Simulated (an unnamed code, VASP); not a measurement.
# ZnF2 (1T-ZnF2 bilayer, AA): VASP beside the unnamed code, part 2 of 2

Wanted: the spread between two codes on one cell, functional and k mesh. Of the first pair: The structure shown is the start of the unnamed-code relaxation below; VASP solves that cell, so the two are compared at the walk's first step.

VASP 6.6.1 and the unnamed code.

So far: The structure; the unnamed code: relaxation, PBE with D3(BJ); VASP: single point, PBE with D3(BJ), start cell, pair 1.

**3. VASP: single point, PBE with D3(BJ), start cell, pair 1 (continued)**

Level of this step: PBE with D3(BJ); plane waves and PAW (F, Zn) (VASP).

Numbers of over 12 decimals in the logs are rounded to 6 here.

Parts of OUTCAR (step 3):

```text
ion  position               nearest neighbor table
   1  0.667  0.333  0.240-   5 1.75   5 1.75   5 1.75
   2  0.333  0.667  0.295-   5 1.75   5 1.75   5 1.75
   3  0.667  0.333  0.367-   6 1.75   6 1.75   6 1.75
   4  0.333  0.667  0.423-   6 1.75   6 1.75   6 1.75
   5  0.000  0.000  0.268-   2 1.75   2 1.75   2 1.75   1 1.75   1 1.75   1 1.75
   6  0.000  0.000  0.395-   4 1.75   4 1.75   4 1.75   3 1.75   3 1.75   3 1.75

  LATTYP: Found a hexagonal cell.
 ALAT       =     2.4388940000
 C/A-ratio  =    15.3756009896

 Subroutine GETGRP returns: Found 12 space group operations
 (whereof  6 operations were pure point group operations)

The static configuration has the point symmetry C_3v.
 The point group associated with its full space group is D_3d.

 Found     27 irreducible k-points:

   k-points           NKPTS =     27   k-points in BZ     NKDIM =     27   number of bands    NBANDS=     32

   dimension x,y,z NGX =    18 NGY =   18 NGZ =  280
   dimension x,y,z NGXF=    36 NGYF=   36 NGZF=  560

   ENCUT  =  520.0 eV  38.22 Ry    6.18 a.u.   4.53  4.53 69.72*2*pi/ulx,y,z

   NELECT =      52.0000    total number of electrons

 k-points in reciprocal lattice and weights: Automatic mesh
   0.00000000  0.00000000  0.00000000       0.004
   0.06666667  0.00000000  0.00000000       0.027
   0.13333333  0.00000000  0.00000000       0.027
   0.20000000  0.00000000  0.00000000       0.027
   0.26666667  0.00000000  0.00000000       0.027
   0.33333333  0.00000000  0.00000000       0.027
   0.40000000  0.00000000  0.00000000       0.027
   0.46666667  0.00000000  0.00000000       0.027
   0.06666667  0.06666667  0.00000000       0.027
[...]
0.33333333  0.26666667  0.00000000       0.053
   0.33333333  0.33333333  0.00000000       0.009

 dipolmoment           0.000000      0.000000      0.000011 electrons x Angstroem

 average (electrostatic) potential at core
       1 -84.5627       2 -84.5648       3 -84.5648       4 -84.5625       5 -41.7190
       6 -41.7189

 E-fermi :  -2.0286

 k-point     1 :       0.0000    0.0000    0.0000
  band No.  band energies     occupation
    ...
     22      -7.8278      2.00000
     23      -4.9687      2.00000
     24      -4.9687      2.00000
     25      -4.9597      2.00000
     26      -4.9597      2.00000
     27       0.8906      0.00000
     28       1.3854      0.00000
     29       2.3885      0.00000
     30       2.5549      0.00000
     31       2.5969      0.00000
    ...

 k-point     2 :       0.0667    0.0000    0.0000
  band No.  band energies     occupation
    ...
     22      -7.6611      2.00000
     23      -5.1255      2.00000
     24      -5.1195      2.00000
     25      -4.9926      2.00000
     26      -4.9828      2.00000
     27       1.1412      0.00000
     28       1.6001      0.00000
     29       2.5434      0.00000
     30       2.7114      0.00000
     31       2.7491      0.00000
    ...

 k-point     3 :       0.1333    0.0000    0.0000
  band No.  band energies     occupation
    ...
     22      -7.4848      2.00000
     23      -5.5129      2.00000
     24      -5.4591      2.00000
     25      -5.0470      2.00000
     26      -5.0351      2.00000
     27       1.8069      0.00000
     28       2.1776      0.00000
     29       3.0010      0.00000
     30       3.1736      0.00000
     31       3.2010      0.00000
    ...

 Edisp (eV)   -0.95993

  Total      56.13630    56.13630    38.56089    -0.00000     0.00000     0.00000
  in kB     465.59995   465.59988   319.82774    -0.00000     0.00000     0.00000
  external pressure =      417.01 kB  Pullay stress =        0.00 kB

  energy-cutoff  :      520.00
  volume of cell :      193.17
      direct lattice vectors                 reciprocal lattice vectors
     2.438894000  0.000000000  0.000000000     0.410021920  0.236726284  0.000000000
    -1.219447000  2.112144000  0.000000000     0.000000000  0.473452568  0.000000000
     0.000000000  0.000000000 37.499461000     0.000000000  0.000000000  0.026667050

 POSITION                                       TOTAL-FORCE (eV/Angst)
 -----------------------------------------------------------------------------------
      1.21945      0.70405      9.00000        -0.000000      0.000000     -9.381627
     -0.00000      1.40810     11.07487        -0.000000     -0.000000      9.336085
      1.21945      0.70405     13.77487         0.000000      0.000000     -9.336085
     -0.00000      1.40810     15.84973         0.000000     -0.000000      9.381627
      0.00000      0.00000     10.03743         0.000000     -0.000000      0.059850
      0.00000      0.00000     14.81230        -0.000000      0.000000     -0.059850
 -----------------------------------------------------------------------------------
    total drift:                                0.000001     -0.000000      0.005647

  FREE ENERGIE OF THE ION-ELECTRON SYSTEM (eV)
  ---------------------------------------------------
  free  energy   TOTEN  =       -11.4984528396 eV

  energy  without entropy=      -11.4984528396  energy(sigma->0) =      -11.49845284

 vacuum level on the upper side and lower side of the slab         2.519         2.518

 total charge
# of ion       s       p       d       tot
------------------------------------------
    1        1.758   4.516   0.000   6.274
    2        1.758   4.518   0.000   6.276
    3        1.758   4.518   0.000   6.276
    4        1.758   4.516   0.000   6.274
    5        0.583   0.961  10.425  11.969
    6        0.583   0.961  10.425  11.969
--------------------------------------------------
tot          8.198  19.992  20.850  49.040

[... 3 further parts left out ...]
```

**4. Differences**

Known differences besides the potentials themselves: the unnamed code cuts the interaction across the vacuum, VASP repeats the sheet with a dipole correction (LDIPOL); the cutoff is 420 eV in the unnamed code and 520 eV in VASP. Total energies have different zeros and are not compared.

Forces (eV/Å; atoms numbered as in POSCAR):

```tsv
atom	unnamed code x, y, z	VASP x, y, z
F1	0.000, 0.000, -8.888	0.000, 0.000, -9.382
F2	0.000, 0.000, 8.843	0.000, 0.000, 9.336
F3	0.000, 0.000, -8.843	0.000, 0.000, -9.336
F4	0.000, 0.000, 8.888	0.000, 0.000, 9.382
Zn5	0.000, 0.000, 0.060	0.000, 0.000, 0.060
Zn6	0.000, 0.000, -0.060	0.000, 0.000, -0.060
```

The forces differ by 232 meV/Å r.m.s., which is 5.3 % of the r.m.s. force of 4.412 eV/Å (both taken over all components). Where the cell holds vacuum, a pressure given here is an average over it and none of the material.

**5. The unnamed code: relaxation, PBE with D3(BJ)**

This run makes the geometry at which the two programs are then compared.

The structure compared here is the end of the unnamed-code relaxation.

This is the run of step 2 again, met here at its other cell.

**6. VASP: single point, PBE with D3(BJ), relaxed cell, pair 2**

The same cell, functional, mesh and smearing now go to VASP, with its own data sets.

Input file INCAR:

```
SYSTEM = ZnF2
PREC = Accurate
ENCUT = 520
EDIFF = 1E-06
NELM = 120
ISMEAR = -1
SIGMA = 0.05
LREAL = .FALSE.
ALGO = Normal
GGA = PE
IVDW = 12
NBANDS = 32
LORBIT = 11
LWAVE = .FALSE.
LCHARG = .FALSE.
ISIF = 2
LDIPOL = .TRUE.
IDIPOL = 3
DIPOL = 0.5 0.5 0.331
LVHAR = .TRUE.
LASPH = .TRUE.
GGA_COMPAT = .FALSE.
EFERMI = MIDGAP
NELMDL = -8
KPAR = 2
```

Input file POSCAR:

```
ZnF2
1.0
    3.1605862425      0.0000000000      0.0000000000
   -1.5802931212      2.7371479768      0.0000000000
    0.0000000000      0.0000000000     37.4994606114
F Zn
4 2
Direct
    0.6666666667      0.3333333333      0.2455916290
    0.3333333333      0.6666666667      0.2979941080
    0.6666666667      0.3333333333      0.3646748985
    0.3333333333      0.6666666667      0.4170773774
    0.0000000000      0.0000000000      0.2718701013
    0.0000000000      0.0000000000      0.3907989051
```

Input file KPOINTS:

```
Automatic mesh
0
Gamma
15 15 1
0 0 0
```

The projector-augmented-wave data sets are F and Zn (PBE family, release 64).

On the command line:

```sh
$ mpirun -np 2 vasp_std
```

What it wrote:

```text
[... set-up lines as in an earlier step ...]
 entering main loop
       N       E                     dE             d eps       ncg     rms          rms(c)
DAV:   1     0.517986351705E+03    0.51799E+03   -0.22874E+04  1768   0.140E+03
DAV:   2     0.533572048617E+02   -0.46463E+03   -0.45025E+03  2416   0.352E+02
DAV:   3    -0.241493333143E+02   -0.77507E+02   -0.77233E+02  1976   0.163E+02
DAV:   4    -0.257454061604E+02   -0.15961E+01   -0.15942E+01  2032   0.276E+01
[...]
DAV:  22    -0.227965769678E+02   -0.28231E-05   -0.17987E-07  1352   0.371E-03    0.820E-04
DAV:  23    -0.227965806919E+02   -0.37242E-05   -0.26935E-07  1328   0.527E-03    0.835E-04
DAV:  24    -0.227965810996E+02   -0.40767E-06   -0.92099E-08  1464   0.698E-03
   1 F= -.23380756E+02 E0= -.23380756E+02  d E =-.109325E-19
```

Parts of OUTCAR (step 6):

```text
 Edisp (eV)   -0.58418

  Total       0.35677     0.35677     0.03698     0.00000     0.00000    -0.00000
  in kB       1.76199     1.76199     0.18264     0.00000     0.00000    -0.00000
  external pressure =        1.24 kB  Pullay stress =        0.00 kB

 POSITION                                       TOTAL-FORCE (eV/Angst)
 -----------------------------------------------------------------------------------
      1.58029      0.91238      9.20955        -0.000000     -0.000000     -0.051819
     -0.00000      1.82477     11.17462        -0.000000     -0.000000      0.051833
      1.58029      0.91238     13.67511         0.000000     -0.000000     -0.051833
     -0.00000      1.82477     15.64018         0.000000     -0.000000      0.051819
      0.00000      0.00000     10.19498         0.000000      0.000000     -0.002725
      0.00000      0.00000     14.65475        -0.000000      0.000000      0.002725
 -----------------------------------------------------------------------------------
    total drift:                               -0.000000     -0.000000      0.000501

  FREE ENERGIE OF THE ION-ELECTRON SYSTEM (eV)
  ---------------------------------------------------
  free  energy   TOTEN  =       -23.3807562648 eV

  energy  without entropy=      -23.3807562648  energy(sigma->0) =      -23.38075626

[... 1 part as in an earlier step ...]

[... 2 further parts left out ...]
[key lines of the parts left out:]
E-fermi :  -5.3390
```

**7. Differences**

Both answers:

```tsv
quantity	unnamed code	VASP	difference
gap on the k mesh (eV)	4.280	4.218	+0.062
```

Forces (eV/Å; atoms numbered as in POSCAR):

```tsv
atom	unnamed code x, y, z	VASP x, y, z
F1	0.000, 0.000, 0.000	0.000, 0.000, -0.052
F2	0.000, 0.000, 0.000	0.000, 0.000, 0.052
F3	0.000, 0.000, 0.000	0.000, 0.000, -0.052
F4	0.000, 0.000, 0.000	0.000, 0.000, 0.052
Zn5	0.000, 0.000, 0.000	0.000, 0.000, -0.003
Zn6	0.000, 0.000, 0.000	0.000, 0.000, 0.003
```

The forces differ by 24 meV/Å r.m.s., where the r.m.s. force is 0.000 eV/Å in the unnamed code and 0.024 eV/Å in VASP: the atoms lie near their places of rest in the unnamed code, so a percentage would say little (all taken over all components). A gap on the mesh is an upper bound, since the band edges may lie between its points. Where the cell holds vacuum, a pressure given here is an average over it and none of the material.

**8. Outcome**

```json
{
 "r.m.s. force difference (single point, PBE with D3(BJ), start cell, pair 1)": "5.3 % of the r.m.s. force",
 "r.m.s. force difference (single point, PBE with D3(BJ), relaxed cell, pair 2)": "24 meV/Å",
 "difference in gap on the k mesh (single point, PBE with D3(BJ), relaxed cell, pair 2)": "0.062 eV"
}
```

In words: The r.m.s. force difference is 24 meV/Å (single point, PBE with D3(BJ), relaxed cell, pair 2), beyond the 12 meV/Å picked in this series as the mark of a large difference. What causes the difference of the single point, PBE with D3(BJ), start cell, pair 1 pair stays open here. What causes the difference of the single point, PBE with D3(BJ), relaxed cell, pair 2 pair stays open here. Such differences can come from data sets, numerical settings and the points named under the comparisons, not from the functional's error against experiment.

[Lines on the potential files, build, host, timing and source positions are cut from VASP's logs without a mark.]

[Logs are printed without paths, hosts, clocks, repeated set-up lines and the standing remarks that a program may print on its own settings, such as how far it seeks lower states.]

[Hosts, paths, dates, database ids (printed as entryN), source tags and the programs' standing remarks are cut or masked in the printed files.]

[VASP runs that did not converge can be left out without a line of their own.]
